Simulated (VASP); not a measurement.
# BaHRh (P4/mmm) in VASP: a series of runs

The runs below take BaHRh through relaxation of cell and atoms, relaxation of the atoms, with r2SCAN, rSCAN.

Everything below comes from runs of VASP 6.6.1. Logs are shortened: lines on timing, memory, paths and dates and some standing lists are left out, and cuts for length are marked.

## 1. The structure

It takes space group P4/mmm (No. 123, tetragonal). The conventional cell has a = 3.766 Å, b = 3.766 Å, c = 3.844 Å, α = 90.00°, β = 90.00°, γ = 90.00°. Around Ba (site symmetry 4/mmm) lie 4 H at 2.66 Å. Around H (site symmetry 4/mmm) lie 2 Rh at 1.92 Å. Rh (site symmetry 4/mmm) has 2 H at 1.92 Å as nearest neighbours.

The cell was built by a generator and needn't be a form met in nature.

## 2. Relaxation of cell and atoms, r2SCAN

Input file INCAR:

```
PREC = Accurate
ENCUT = 600
EDIFF = 1E-6
ISMEAR = 0
SIGMA = 0.05
LREAL = False
LASPH = True
NELM = 60
ALGO = Normal
ISIF = 3
LWAVE = False
LCHARG = False
METAGGA = R2SCAN
LMIXTAU = True
IBRION = 2
NSW = 40
EDIFFG = -0.005
```

Input file KPOINTS:

```
Automatic mesh
0
Gamma
  7 7 7
```

Input file POSCAR:

```
BaHRh
1.0
    3.7663947300      0.0000000000      0.0000000000
    0.0000000000      3.7663947300      0.0000000000
    0.0000000000      0.0000000000      3.8438360900
Ba H Rh
1 1 1
Direct
    0.0000000000      0.0000000000      0.0000000000
    0.5000000000      0.5000000000      0.0000000000
    0.5000000000      0.5000000000      0.5000000000
```

Potentials or basis: VASP PAW PBE potentials, release 64 (Ba_sv, H, Rh_pv).

Launch:

```
$ cat potpaw_PBE.64/Ba_sv/POTCAR potpaw_PBE.64/H/POTCAR potpaw_PBE.64/Rh_pv/POTCAR > POTCAR
$ mpirun -np 1 vasp_std > vasp.out
```

OUTCAR:

```text
PREC = Accurate
   ENCUT = 600
   EDIFF = 1E-6
   ISMEAR = 0
   LREAL = False
   LASPH = True
   NELM = 60
   ISIF = 3
   METAGGA = R2SCAN
   IBRION = 2
   NSW = 40
   EDIFFG = -0.005

 ion  position               nearest neighbor table
   1  0.000  0.000  0.000-   2 2.66   2 2.66   2 2.66   2 2.66   3 3.28   3 3.28   3 3.28   3 3.28
                             3 3.28   3 3.28   3 3.28   3 3.28
   2  0.500  0.500  0.000-   3 1.92   3 1.92   1 2.66   1 2.66   1 2.66   1 2.66
   3  0.500  0.500  0.500-   2 1.92   2 1.92   1 3.28   1 3.28   1 3.28   1 3.28   1 3.28   1 3.28
                             1 3.28   1 3.28

  LATTYP: Found a simple tetragonal cell.
 ALAT       =     3.7663947300
 C/A-ratio  =     1.0205611375

  Lattice vectors:

 A1 = (   3.7663947300,   0.0000000000,   0.0000000000)
 A2 = (   0.0000000000,   3.7663947300,   0.0000000000)
 A3 = (   0.0000000000,   0.0000000000,   3.8438360900)

Analysis of symmetry for initial positions (statically):
=====================================================================
 Subroutine PRICEL returns:
 Original cell was already a primitive cell.

 Routine SETGRP: Setting up the symmetry group for a
 simple tetragonal supercell.

 Subroutine GETGRP returns: Found 16 space group operations
 (whereof 16 operations were pure point group operations)
 out of a pool of 16 trial point group operations.

The static configuration has the point symmetry D_4h.

Analysis of symmetry for dynamics (positions and initial velocities):
=====================================================================
 Subroutine PRICEL returns:
 Original cell was already a primitive cell.

 Routine SETGRP: Setting up the symmetry group for a
 simple tetragonal supercell.

 Subroutine GETGRP returns: Found 16 space group operations
 (whereof 16 operations were pure point group operations)
 out of a pool of 16 trial point group operations.

The dynamic configuration has the point symmetry D_4h.

 Subroutine INISYM returns: Found 16 space group operations
 (whereof 16 operations are pure point group operations),
 and found     1 'primitive' translations

----------------------------------------------------------------------------------------

                                     Primitive cell

  volume of cell :      54.5276

  direct lattice vectors                    reciprocal lattice vectors
     3.766394730  0.000000000  0.000000000     0.265505894  0.000000000  0.000000000
     0.000000000  3.766394730  0.000000000     0.000000000  0.265505894  0.000000000
     0.000000000  0.000000000  3.843836090     0.000000000  0.000000000  0.260156775

  length of vectors
     3.766394730  3.766394730  3.843836090     0.265505894  0.265505894  0.260156775

  position of ions in fractional coordinates (direct lattice)
     0.000000000  0.000000000  0.000000000
     0.500000000  0.500000000  0.000000000
     0.500000000  0.500000000  0.500000000

  ion indices of the primitive-cell ions
   primitive index   ion index
                 1           1
                 2           2
                 3           3

----------------------------------------------------------------------------------------

 KPOINTS: Automatic mesh

Automatic generation of k-mesh.
 Grid dimensions read from file:
 generate k-points for:    7    7    7

 Generating k-lattice:

  Cartesian coordinates                     Fractional coordinates (reciprocal lattice)
     0.037929413  0.000000000  0.000000000     0.142857143  0.000000000  0.000000000
     0.000000000  0.037929413  0.000000000     0.000000000  0.142857143  0.000000000
     0.000000000  0.000000000  0.037165254     0.000000000  0.000000000  0.142857143

  Length of vectors
     0.037929413  0.037929413  0.037165254

  Shift w.r.t. Gamma in fractional coordinates (k-lattice)
     0.000000000  0.000000000  0.000000000

 Subroutine IBZKPT returns following result:
 ===========================================

 Found     40 irreducible k-points:

 Following reciprocal coordinates:
            Coordinates               Weight
  0.000000  0.000000  0.000000      1.000000
  0.142857  0.000000  0.000000      4.000000
  0.285714  0.000000  0.000000      4.000000
  0.428571  0.000000  0.000000      4.000000
  0.142857  0.142857  0.000000      4.000000
  0.285714  0.142857  0.000000      8.000000
[... 16 lines left out ...]
  0.285714  0.000000  0.285714      8.000000
  0.428571  0.000000  0.285714      8.000000
 [... further k-points ...]
   k-points           NKPTS =     40   k-points in BZ     NKDIM =     40   number of bands    NBANDS=     17
   number of dos      NEDOS =    301   number of ions     NIONS =      3
   total plane-waves  NPLWV =  28800
   dimension x,y,z NGX =    30 NGY =   30 NGZ =   32
   dimension x,y,z NGXF=    60 NGYF=   60 NGZF=   64
   ions per type =               1   1   1
   NGX,Y,Z   is equivalent  to a cutoff of  13.24, 13.24, 13.84 a.u.
   NGXF,Y,Z  is equivalent  to a cutoff of  26.48, 26.48, 27.68 a.u.
 SYSTEM =  unknown system
   PREC   = accura    normal or accurate (medium, high low for compatibility)
   ISTART =      0    job   : 0-new  1-cont  2-samecut
   ICHARG =      2    charge: 1-file 2-atom 10-const
   ISPIN  =      1    spin polarized calculation?
   LNONCOLLINEAR =      F non collinear calculations
   LSORBIT =      F    spin-orbit coupling
   LASPH  =      T    aspherical Exc in radial PAW
   ENCUT  =  600.0 eV  44.10 Ry    6.64 a.u.   7.52  7.52  7.68*2*pi/ulx,y,z
   NELM   =     60;   NELMIN=  2; NELMDL= -5     # of ELM steps
   EDIFF  = 0.1E-05   stopping-criterion for ELM
   LREAL  =      F    real-space projection
   EDIFFG = -.5E-02   stopping-criterion for IOM
   NSW    =     40    number of steps for IOM
   IBRION =      2    ionic relax: 0-MD 1-quasi-New 2-CG
   NFREE  =      1    steps in history (QN), initial steepest desc. (CG)
   ISIF   =      3    stress and relaxation
   ISYM   =      2    0-nonsym 1-usesym 2-fastsym
   POTIM  = 0.5000    time-step for ionic-motion
   TEBEG  =    0.0;   TEEND  =   0.0 temperature during run
   PSTRESS=    0.0 pullay stress
   NELECT =      26.0000    total number of electrons
   NUPDOWN=      -1.0000    fix difference up-down
   EMIN   =  10.00;   EMAX   =-10.00  energy-range for DOS
   EFERMI =   0.00;   METHOD = LEGACY
   ISMEAR =     0;   SIGMA  =   0.05  broadening in eV -4-tet -1-fermi 0-gaus
   EFERMI_NEDOS =   21; number of points for ismear=-14 and -15
   IALGO  =     38    algorithm
   IMIX   =      4    mixing-type and parameters
     AMIX     =   0.40;   BMIX     =  1.00
     AMIX_MAG =   1.60;   BMIX_MAG =  1.00
  volume/ion in A,a.u.               =      18.18       122.66
  Fermi-wavevector in a.u.,A,eV,Ry     =   1.278970  2.416903 22.255932  1.635765
  Thomas-Fermi vector in A             =   2.411482
   LORBIT       =      0    0 simple, 1 ext, 2 COOP (PROOUT), +10 PAW based schemes
   METAGGA = R2SCAN    functional components
   LHFCALC =     F    Hartree Fock is set to
   AEXX    =    0.0000 exact exchange contribution
   IVDW    =     0    specifies the selected vdW correction
   LEPSILON=     F    determine dielectric tensor
   LRPA    =     F    only Hartree local field effects (RPA)
 conjugate gradient relaxation of ions
 non-spin polarized calculation
 Gauss-broadening in eV      SIGMA  =   0.05
  energy-cutoff  :      600.00
  volume of cell :       54.53
 maximum number of plane-waves:      1843
 NGX is ok and might be reduce to    30
   NGX = 15   NGY = 15   NGZ = 15

--------------------------------------- Ionic step        1  -------------------------------------------

 number of electron      25.9999996 magnetization

 Free energy of the ion-electron system (eV)
  ---------------------------------------------------
  ext. energy  EPLUGINS =         0.00000000
  ---------------------------------------------------
  free energy    TOTEN  =       -54.62329269 eV

  energy without entropy =      -54.61913013  energy(sigma->0) =      -54.62121141

------------------------ aborting loop because EDIFF is reached ----------------------------------------

  FORCE on cell =-STRESS in cart. coord.  units (eV):
  Direction    XX          YY          ZZ          XY          YZ          ZX
  --------------------------------------------------------------------------------------
  -------------------------------------------------------------------------------------
  Total        2.5181342      2.5181342     -2.1918727      0.0000000      0.0000000     -0.0000000
  in kB       73.9899838     73.9899838    -64.4034878      0.0000000      0.0000000     -0.0000000
  external PRESSURE =      27.8588266 kB  Pullay stress =       0.0000000 kB
[... 281 lines left out ...]
  energy  without entropy=      -54.9887108042  energy(sigma->0) =      -54.98871080

--------------------------------------- Ionic step        9  -------------------------------------------

 number of electron      26.0000006 magnetization

 Free energy of the ion-electron system (eV)
  ---------------------------------------------------
  ext. energy  EPLUGINS =         0.00000000
  ---------------------------------------------------
  free energy    TOTEN  =       -54.98884980 eV

  energy without entropy =      -54.98884980  energy(sigma->0) =      -54.98884980

 E-fermi :   4.3856     XC(G=0): -10.7565

 val. band max:        4.1080608646   @ k =   0.4286   0.0000   0.2857
 cond. band min:       4.6465243642   @ k =   0.4286   0.4286   0.4286
 fundamental gap:      0.5384634996
 Fermi energy:         4.3856450275

 k-point     1 :       0.0000    0.0000    0.0000
  band No.  band energies     occupation
      1     -42.1917      2.00000
      2     -41.8572      2.00000
      3     -41.8572      2.00000
      4     -24.2296      2.00000
      5      -8.7562      2.00000
      6      -8.7562      2.00000
[... 9 lines left out ...]
     16      10.8327      0.00000
     17      10.8327      0.00000
[... 443 lines left out ...]
      1     -42.2155      2.00000
      2     -41.8590      2.00000
      3     -41.8556      2.00000
      4     -24.0483      2.00000
      5      -9.3733      2.00000
      6      -9.2908      2.00000
[... 9 lines left out ...]
     16       8.5536      0.00000
     17       8.6884      0.00000

 [... further k-points ...]

------------------------ aborting loop because EDIFF is reached ----------------------------------------

  FORCE on cell =-STRESS in cart. coord.  units (eV):
  Direction    XX          YY          ZZ          XY          YZ          ZX
  --------------------------------------------------------------------------------------
  -------------------------------------------------------------------------------------
  Total       -0.0138790     -0.0138790     -0.0131326      0.0000000      0.0000000      0.0000000
  in kB       -0.3820580     -0.3820580     -0.3615095      0.0000000      0.0000000      0.0000000
  external PRESSURE =      -0.3752085 kB  Pullay stress =       0.0000000 kB
[... 18 lines left out ...]
  FREE ENERGIE OF THE ION-ELECTRON SYSTEM (eV)
  ---------------------------------------------------
  free  energy   TOTEN  =       -54.9888498036 eV

  energy  without entropy=      -54.9888498036  energy(sigma->0) =      -54.98884980

 reached required accuracy - stopping structural energy minimisation
```

Run time: 7.5 min. Hardware: 1 thread of Intel Xeon 6975P-C (Granite Rapids), shared host; peak memory 0.23 GiB.

Results:

- Free energy: -54.9888 eV
- Relaxed volume: 19.40 Å³/atom
- Relaxed cell: a = 4.068 Å, b = 4.068 Å, c = 3.516 Å, α = 90.00°, β = 90.00°, γ = 90.00°
- Space group after relaxing (to 0.05 Å): P4/mmm (No. 123)
- Energy gained by relaxing: 121.9 meV/atom
- Ionic steps: 9
- Pressure after relaxing: 0.0 GPa
- Band gap on the k mesh: 0.54 eV, indirect (least direct gap 0.83 eV)

The path:
```tsv
step	energy change (eV)	largest force (eV/Å)	pressure (GPa)	volume (Å³)
1	0.0000	0.0000	2.79	54.53
2	-0.2472	0.0000	0.26	56.95
3	-0.3528	0.0000	-1.14	58.98
4	-0.3587	0.0000	-1.43	59.53
5	-0.3585	0.0000	-1.40	59.44
6	-0.3638	0.0000	0.54	57.78
7	-0.3654	0.0000	-0.10	58.30
8	-0.3654	0.0000	-0.15	58.33
9	-0.3656	0.0000	-0.04	58.20
```

Final structure:
```xyz
3
Lattice="4.0683 0.0000 0.0000 0.0000 4.0683 0.0000 0.0000 0.0000 3.5165" Properties=species:S:1:pos:R:3 pbc="T T T"
Ba    4.0683    0.0000    3.5165
H     2.0342    2.0342    3.5165
Rh    2.0342    2.0342    1.7582
```

Levels at points of the mesh, in eV from the valence-band top:
| k point | band 9 | band 10 | band 11 | band 12 | band 13 | band 14 | band 15 | band 16 | band 17 |
| --- | --- | --- | --- | --- | --- | --- | --- | --- | --- |
| (0.00, 0.00, 0.00) | -2.45 | -1.94 | -0.81 | -0.58 | -0.58 | 2.48 | 3.51 | 6.72 | 6.72 |

Caveat: the PAW data sets were made with another functional, which shifts forces and pressure a little; spin-orbit coupling is left out, which moves the levels of the heavy elements; an odd mesh through Γ misses points on the zone boundary, where band edges often lie.

(Continued in part 2 of 2.)
